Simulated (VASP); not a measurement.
A convergence study with VASP on CuI (zinc blende): one setting is varied, all else stays as given below, so the limit is that of these other settings. Each run relaxes cell and ions from the cell shown.

```yaml
crystal:
  lattice:
    - [0.00000, 3.02500, 3.02500]
    - [3.02500, 0.00000, 3.02500]
    - [3.02500, 3.02500, 0.00000]
  atoms:
    - { symbol: Cu, position: [0.00000, 0.00000, 0.00000] }
    - { symbol: I, position: [0.25000, 0.25000, 0.25000] }
```

Method: PBE GGA, VASP's PBE PAW potentials (set 64) (plane waves; VASP). The tightest run used: 550 eV cut-off, 12×12×12 Γ-centred mesh, Gaussian smearing of 0.050 eV, potentials Cu I.

Gaps are read on the run's mesh, which can miss a band edge.

Problem. The settings run are 2×2×2 mesh; 3×3×3 mesh; 4×4×4 mesh; 5×5×5 mesh; 6×6×6 mesh; 8×8×8 mesh; 9×9×9 mesh; 10×10×10 mesh; 11×11×11 mesh; 12×12×12 mesh. From which on does the relaxed volume stay within 0.05 Å³/atom of the tightest run?

Solution. From 6×6×6 mesh on: it is off by 0.015 there and by no more than 0.05 in any finer run, while 5×5×5 mesh narrowly fails: its difference is just above 0.05 before rounding and shows as 0.050 in the table.
```csv
setting,relaxed volume (Å³/atom),E (eV/atom),gap on the mesh (eV),irreducible k-points,difference judged (Å³/atom)
2×2×2 mesh,31.547,-2.3864,0.889,3,3.423
3×3×3 mesh,28.841,-2.7067,1.051,4,0.718
4×4×4 mesh,28.287,-2.7649,1.100,8,0.163
5×5×5 mesh,28.174,-2.7772,1.113,10,0.050
6×6×6 mesh,28.138,-2.7802,1.117,16,0.015
8×8×8 mesh,28.125,-2.7813,1.118,29,0.002
9×9×9 mesh,28.123,-2.7814,1.119,35,0.001
10×10×10 mesh,28.123,-2.7814,1.119,47,0.000
11×11×11 mesh,28.124,-2.7815,1.119,56,0.001
12×12×12 mesh,28.124,-2.7815,1.119,72,0.000
```

The compound is CuI in the zinc blende structure.
